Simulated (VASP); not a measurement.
# RuF3 (Pm-3m) in VASP: notebook

One crystal, RuF3, is run at these levels: PBEsol; tasks: single point.

All numbers are computed with VASP 6.6.1; they aren't measurements. Logs are shortened: lines on timing, memory, paths and dates and some standing lists are left out, and cuts for length are marked.

## Step 1: The structure

It takes space group Pm-3m (No. 221, cubic). Conventional cell: a = 3.948 Å, b = 3.948 Å, c = 3.948 Å, α = 90.00°, β = 90.00°, γ = 90.00°. Around Ru (site symmetry m-3m) lie 6 F at 1.97 Å. F (site symmetry 4/mmm) has 2 Ru at 1.97 Å as nearest neighbours.

The cell comes from a database or a generator and needn't be the stable form of this composition.

## Step 2: Single point, PBEsol, collinear spin, typed start

INCAR reads:

```
SYSTEM = RuF3
PREC = Accurate
ENCUT = 520
EDIFF = 1E-7
ISMEAR = 0
SIGMA = 0.05
LREAL = .FALSE.
LASPH = .TRUE.
NELM = 150
ALGO = Normal
ISIF = 2
LWAVE = .FALSE.
LCHARG = .TRUE.
ISPIN = 2
MAGMOM = 1.34 0 0 0
LORBIT = 11
LMAXMIX = 4
GGA = PS
LELF = .TRUE.
LVHAR = .TRUE.
NBANDS = 30
```

KPOINTS reads:

```
regular mesh
0
G
  8 8 8
  0 0 0
```

POSCAR reads:

```
RuF3
1.0
    3.9481876074      0.0000000000      0.0000000000
    0.0000000000      3.9481876074      0.0000000000
    0.0000000000      0.0000000000      3.9481876074
Ru F
1 3
Direct
    0.0000000000      0.0000000000      0.0000000000
    0.5000000000      0.0000000000      0.0000000000
    0.0000000000      0.0000000000      0.5000000000
    0.0000000000      0.5000000000      0.0000000000
```

Potentials or basis: VASP PAW PBE potentials, release 64 (Ru_pv, F).

Run with:

```sh
$ cat potpaw_PBE.64/Ru_pv/POTCAR potpaw_PBE.64/F/POTCAR > POTCAR
$ mpirun -np 1 vasp_std > vasp.out
```

OUTCAR:

```text
SYSTEM = RuF3
   PREC = Accurate
   ENCUT = 520
   EDIFF = 1E-7
   ISMEAR = 0
   LREAL = .FALSE.
   LASPH = .TRUE.
   NELM = 150
   ISIF = 2
   ISPIN = 2
   LORBIT = 11
   GGA = PS

 ion  position               nearest neighbor table
   1  0.000  0.000  0.000-   2 1.97   3 1.97   4 1.97   3 1.97   4 1.97   2 1.97
   2  0.500  0.000  0.000-   1 1.97   1 1.97
   3  0.000  0.000  0.500-   1 1.97   1 1.97
   4  0.000  0.500  0.000-   1 1.97   1 1.97

  LATTYP: Found a simple cubic cell.
 ALAT       =     3.9481876074

  Lattice vectors:

 A1 = (   3.9481876074,   0.0000000000,   0.0000000000)
 A2 = (   0.0000000000,   3.9481876074,   0.0000000000)
 A3 = (   0.0000000000,   0.0000000000,   3.9481876074)

Analysis of symmetry for initial positions (statically):
=====================================================================
 Subroutine PRICEL returns:
 Original cell was already a primitive cell.

 Routine SETGRP: Setting up the symmetry group for a
 simple cubic supercell.

 Subroutine GETGRP returns: Found 48 space group operations
 (whereof 48 operations were pure point group operations)
 out of a pool of 48 trial point group operations.

The static configuration has the point symmetry O_h .

Analysis of symmetry for dynamics (positions and initial velocities):
=====================================================================
 Subroutine PRICEL returns:
 Original cell was already a primitive cell.

 Routine SETGRP: Setting up the symmetry group for a
 simple cubic supercell.

 Subroutine GETGRP returns: Found 48 space group operations
 (whereof 48 operations were pure point group operations)
 out of a pool of 48 trial point group operations.

The dynamic configuration has the point symmetry O_h .

Analysis of structural, dynamic, and magnetic symmetry:
=====================================================================
 Subroutine PRICEL returns:
 Original cell was already a primitive cell.

 Routine SETGRP: Setting up the symmetry group for a
 simple cubic supercell.

 Subroutine GETGRP returns: Found 48 space group operations
 (whereof 48 operations were pure point group operations)
 out of a pool of 48 trial point group operations.

The overall configuration has the point symmetry O_h .

 Subroutine INISYM returns: Found 48 space group operations
 (whereof 48 operations are pure point group operations),
 and found     1 'primitive' translations

----------------------------------------------------------------------------------------

                                     Primitive cell

  volume of cell :      61.5451

  direct lattice vectors                    reciprocal lattice vectors
     3.948187607  0.000000000  0.000000000     0.253280771  0.000000000  0.000000000
     0.000000000  3.948187607  0.000000000     0.000000000  0.253280771  0.000000000
     0.000000000  0.000000000  3.948187607     0.000000000  0.000000000  0.253280771

  length of vectors
     3.948187607  3.948187607  3.948187607     0.253280771  0.253280771  0.253280771

  position of ions in fractional coordinates (direct lattice)
     0.000000000  0.000000000  0.000000000
     0.500000000  0.000000000  0.000000000
     0.000000000  0.000000000  0.500000000
     0.000000000  0.500000000  0.000000000

  ion indices of the primitive-cell ions
   primitive index   ion index
                 1           1
                 2           2
                 3           3
                 4           4

----------------------------------------------------------------------------------------

 KPOINTS: regular mesh

Automatic generation of k-mesh.
 Grid dimensions read from file:
 generate k-points for:    8    8    8

 Generating k-lattice:

  Cartesian coordinates                     Fractional coordinates (reciprocal lattice)
     0.031660096  0.000000000  0.000000000     0.125000000  0.000000000  0.000000000
     0.000000000  0.031660096  0.000000000     0.000000000  0.125000000  0.000000000
     0.000000000  0.000000000  0.031660096     0.000000000  0.000000000  0.125000000

  Length of vectors
     0.031660096  0.031660096  0.031660096

  Shift w.r.t. Gamma in fractional coordinates (k-lattice)
     0.000000000  0.000000000  0.000000000

 Subroutine IBZKPT returns following result:
 ===========================================

 Found     35 irreducible k-points:

 Following reciprocal coordinates:
            Coordinates               Weight
  0.000000  0.000000  0.000000      1.000000
  0.125000  0.000000  0.000000      6.000000
  0.250000  0.000000  0.000000      6.000000
  0.375000  0.000000  0.000000      6.000000
  0.500000  0.000000  0.000000      3.000000
  0.125000  0.125000  0.000000     12.000000
[... 16 lines left out ...]
  0.375000  0.375000  0.125000     24.000000
  0.500000  0.375000  0.125000     24.000000
 [... further k-points ...]
   k-points           NKPTS =     35   k-points in BZ     NKDIM =     35   number of bands    NBANDS=     30
   number of dos      NEDOS =    301   number of ions     NIONS =      4
   total plane-waves  NPLWV =  27000
   dimension x,y,z NGX =    30 NGY =   30 NGZ =   30
   dimension x,y,z NGXF=    60 NGYF=   60 NGZF=   60
   ions per type =               1   3
   NGX,Y,Z   is equivalent  to a cutoff of  12.63, 12.63, 12.63 a.u.
   NGXF,Y,Z  is equivalent  to a cutoff of  25.26, 25.26, 25.26 a.u.
 SYSTEM =  RuF3
   PREC   = accura    normal or accurate (medium, high low for compatibility)
   ISTART =      0    job   : 0-new  1-cont  2-samecut
   ICHARG =      2    charge: 1-file 2-atom 10-const
   ISPIN  =      2    spin polarized calculation?
   LNONCOLLINEAR =      F non collinear calculations
   LSORBIT =      F    spin-orbit coupling
   LASPH  =      T    aspherical Exc in radial PAW
   ENCUT  =  520.0 eV  38.22 Ry    6.18 a.u.   7.34  7.34  7.34*2*pi/ulx,y,z
   NELM   =    150;   NELMIN=  2; NELMDL= -5     # of ELM steps
   EDIFF  = 0.1E-06   stopping-criterion for ELM
   LREAL  =      F    real-space projection
   EDIFFG = 0.1E-05   stopping-criterion for IOM
   NSW    =      0    number of steps for IOM
   IBRION =     -1    ionic relax: 0-MD 1-quasi-New 2-CG
   NFREE  =      0    steps in history (QN), initial steepest desc. (CG)
   ISIF   =      2    stress and relaxation
   ISYM   =      2    0-nonsym 1-usesym 2-fastsym
   POTIM  = 0.5000    time-step for ionic-motion
   TEBEG  =    0.0;   TEEND  =   0.0 temperature during run
   PSTRESS=    0.0 pullay stress
   NELECT =      35.0000    total number of electrons
   NUPDOWN=      -1.0000    fix difference up-down
   EMIN   =  10.00;   EMAX   =-10.00  energy-range for DOS
   EFERMI =   0.00;   METHOD = LEGACY
   ISMEAR =     0;   SIGMA  =   0.05  broadening in eV -4-tet -1-fermi 0-gaus
   EFERMI_NEDOS =   21; number of points for ismear=-14 and -15
   IALGO  =     38    algorithm
   IMIX   =      4    mixing-type and parameters
     AMIX     =   0.40;   BMIX     =  1.00
     AMIX_MAG =   1.60;   BMIX_MAG =  1.00
  volume/ion in A,a.u.               =      15.39       103.83
  Fermi-wavevector in a.u.,A,eV,Ry     =   1.356333  2.563098 25.029819  1.839640
  Thomas-Fermi vector in A             =   2.483345
   LORBIT       =     11    0 simple, 1 ext, 2 COOP (PROOUT), +10 PAW based schemes
   GGA     = PS    functional components
   LHFCALC =     F    Hartree Fock is set to
   AEXX    =    0.0000 exact exchange contribution
   IVDW    =     0    specifies the selected vdW correction
   LEPSILON=     F    determine dielectric tensor
   LRPA    =     F    only Hartree local field effects (RPA)
 spin polarized calculation
 Gauss-broadening in eV      SIGMA  =   0.05
  energy-cutoff  :      520.00
  volume of cell :       61.55
 maximum number of plane-waves:      1675
 NGX is ok and might be reduce to    30
   NGX = 15   NGY = 15   NGZ = 15

 number of electron      34.9999964 magnetization       1.3896218

 Free energy of the ion-electron system (eV)
  ---------------------------------------------------
  ext. energy  EPLUGINS =         0.00000000
  ---------------------------------------------------
  free energy    TOTEN  =       -21.71377178 eV

  energy without entropy =      -21.71202906  energy(sigma->0) =      -21.71290042

 E-fermi :   1.6687     XC(G=0):  -8.8934

 val. band max:        1.6515671906   @ k =   0.5000   0.5000   0.0000
 cond. band min:       1.7327177544   @ k =   0.2500   0.2500   0.0000
 fundamental gap:      0.0811505639
 Fermi energy:         1.6687194008

 spin component 1

 k-point     1 :       0.0000    0.0000    0.0000
  band No.  band energies     occupation
      1     -42.3864      1.00000
      2     -42.3863      1.00000
      3     -42.3863      1.00000
      4     -23.0329      1.00000
      5     -22.6396      1.00000
      6     -22.6396      1.00000
[... 757 lines left out ...]
     28      17.0675      0.00000
     29      17.1829      0.00000

 [... further k-points ...]

 spin component 2

 k-point     1 :       0.0000    0.0000    0.0000
  band No.  band energies     occupation
      1     -41.4998      1.00000
      2     -41.4998      1.00000
      3     -41.4998      1.00000
      4     -22.9000      1.00000
      5     -22.4991      1.00000
      6     -22.4991      1.00000
[... 757 lines left out ...]
     28      17.2419      0.00000
     29      17.3294      0.00000

 [... further k-points ...]

 [bands above 29 left out]

------------------------ aborting loop because EDIFF is reached ----------------------------------------

  FORCE on cell =-STRESS in cart. coord.  units (eV):
  Direction    XX          YY          ZZ          XY          YZ          ZX
  --------------------------------------------------------------------------------------
  -------------------------------------------------------------------------------------
  Total        0.1763192      0.1763192      0.1763192     -0.0000000      0.0000000     -0.0000000
  in kB        4.5900448      4.5900448      4.5900448     -0.0000000      0.0000000     -0.0000000
  external PRESSURE =       4.5900448 kB  Pullay stress =       0.0000000 kB

 VOLUME and BASIS-vectors are now :
 -----------------------------------------------------------------------------
  energy-cutoff  :      520.00
  volume of cell :       61.55
      direct lattice vectors                 reciprocal lattice vectors
     3.948187607  0.000000000  0.000000000     0.253280771  0.000000000  0.000000000
     0.000000000  3.948187607  0.000000000     0.000000000  0.253280771  0.000000000
     0.000000000  0.000000000  3.948187607     0.000000000  0.000000000  0.253280771

 POSITION                                       TOTAL-FORCE (eV/Angst)
 -----------------------------------------------------------------------------------
      0.00000      0.00000      0.00000         0.000000      0.000000      0.000000
      1.97409      0.00000      0.00000         0.000000      0.000000      0.000000
      0.00000      0.00000      1.97409         0.000000      0.000000      0.000000
      0.00000      1.97409      0.00000         0.000000      0.000000      0.000000
 -----------------------------------------------------------------------------------
    total drift:                               -0.000000      0.000000      0.000000

  FREE ENERGIE OF THE ION-ELECTRON SYSTEM (eV)
  ---------------------------------------------------
  free  energy   TOTEN  =       -21.7137717844 eV

  energy  without entropy=      -21.7120290621  energy(sigma->0) =      -21.71290042

 total charge

# of ion       s       p       d       tot
------------------------------------------
    1        0.243   6.241   5.787  12.271
    2        1.729   4.347   0.000   6.076
    3        1.729   4.347   0.000   6.076
    4        1.729   4.347   0.000   6.076
--------------------------------------------------
tot          5.430  19.281   5.787  30.498

 magnetization (x)

# of ion       s       p       d       tot
------------------------------------------
    1        0.002   0.005   1.136   1.143
    2        0.003   0.064   0.000   0.067
    3        0.003   0.064   0.000   0.067
    4        0.003   0.064   0.000   0.067
--------------------------------------------------
tot          0.011   0.198   1.136   1.344
```

Wall time 2.4 min (1 thread of AMD EPYC 7R43 (Zen 3), shared host); peak memory 0.2 GiB.

Results:

* Free energy: -21.7138 eV
* Pressure: 0.5 GPa
* Band gap on the k mesh: none (metal or under the smearing width)
* Net moment: 1.39 μB per cell
* Site moments: Ru +1.14; F +0.07 μB
* Valence electrons inside the program's atomic spheres: Ru 12.27; F 6.08

Caveat: the PAW data sets were made with another functional, which shifts forces and pressure a little.

## Step 3: Single point, PBEsol, collinear spin, typed start

This run uses another cell than the first one, of 16.24 Å³/atom, 1.056 times its volume.

INCAR reads:

```
SYSTEM = RuF3
PREC = Accurate
ENCUT = 520
EDIFF = 1E-7
ISMEAR = 0
SIGMA = 0.05
LREAL = .FALSE.
LASPH = .TRUE.
NELM = 150
ALGO = Normal
ISIF = 2
LWAVE = .FALSE.
LCHARG = .FALSE.
ISPIN = 2
MAGMOM = 1 0 0 0
LORBIT = 11
LMAXMIX = 4
GGA = PS
NBANDS = 30
```

KPOINTS is that of step 2.

POSCAR reads:

```
RuF3
1.0
    4.0200000000      0.0000000000      0.0000000000
    0.0000000000      4.0200000000      0.0000000000
    0.0000000000      0.0000000000      4.0200000000
Ru F
1 3
Direct
    0.0000000000      0.0000000000      0.0000000000
    0.5000000000      0.0000000000      0.0000000000
    0.0000000000      0.0000000000      0.5000000000
    0.0000000000      0.5000000000      0.0000000000
```

Potentials or basis: VASP PAW PBE potentials, release 64 (Ru_pv, F).

Run with:

```sh
$ cat potpaw_PBE.64/Ru_pv/POTCAR potpaw_PBE.64/F/POTCAR > POTCAR
$ mpirun -np 1 vasp_std > vasp.out
```

Wall time 2.2 min (1 thread of AMD EPYC 7R43 (Zen 3), shared host); peak memory 0.21 GiB.

It converged, with:

```
Free energy                                           : -21.6908 eV
Pressure                                              : -3.4 GPa
Band gap on the k mesh                                : none (metal or under the smearing width)
Net moment                                            : 1.97 μB per cell
Site moments                                          : Ru +1.65; F +0.08 μB
Valence electrons inside the program's atomic spheres : Ru 12.17; F 6.06
```

Levels at points of the mesh, in eV from the Fermi level:
Spin up:
| k point | band 15 | band 16 | band 17 | band 18 | band 19 | band 20 | band 21 | band 22 |
| --- | --- | --- | --- | --- | --- | --- | --- | --- |
| (0.00, 0.00, 0.00) | -4.70 | -2.39 | -2.39 | -2.39 | -0.96 | -0.96 | 3.66 | 9.00 |
| (0.50, 0.00, 0.00) | -4.74 | -2.37 | -1.03 | -1.03 | -0.95 | 1.26 | 6.74 | 6.94 |
| (0.50, 0.50, 0.00) | -4.13 | -1.02 | -1.02 | -0.33 | 0.08 | 3.17 | 8.62 | 8.86 |
| (0.50, 0.50, 0.50) | -4.13 | -0.33 | -0.33 | -0.33 | 3.17 | 3.17 | 8.48 | 9.00 |
Spin down:
| k point | band 14 | band 15 | band 16 | band 17 | band 18 | band 19 |
| --- | --- | --- | --- | --- | --- | --- |
| (0.00, 0.00, 0.00) | -4.49 | -4.49 | -1.16 | -1.16 | -1.16 | 0.20 |
| (0.50, 0.00, 0.00) | -4.54 | -4.54 | -1.14 | 0.06 | 0.06 | 0.21 |
| (0.50, 0.50, 0.00) | -4.86 | -3.91 | 0.07 | 0.07 | 0.79 | 1.14 |
| (0.50, 0.50, 0.50) | -3.91 | -3.91 | 0.79 | 0.79 | 0.79 | 4.05 |

Caveat: the PAW data sets were made with another functional, which shifts forces and pressure a little.
